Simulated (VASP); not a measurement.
A 63-atom supercell of NaCl (rock salt) holds Na vacancy in charge state -1. It is relaxed twice, with the total moment held at 0 and at 2 μB. All values below come from PBE GGA, VASP's PBE PAW potentials (set 64) (plane waves; VASP). Numerical set-up: PREC = Normal, LREAL = Auto, ISYM = 0, NELECT = 442.0, EDIFF = 1E-5, 400 eV cut-off, 1×1×1 Γ-centred mesh, Gaussian smearing of 0.050 eV, potentials Na_pv Cl.

The cell is charged, with a uniform compensating background. The supercell is sampled at Γ alone, which is coarse: total energies, pressure and levels can be off, energies of defects by several tenths of an eV.

Which spin state lies lower, and by how much?

The state with 0 μB lies lower, by 4.94 eV.

The cell is a supercell with a defect, built from NaCl (rock salt).
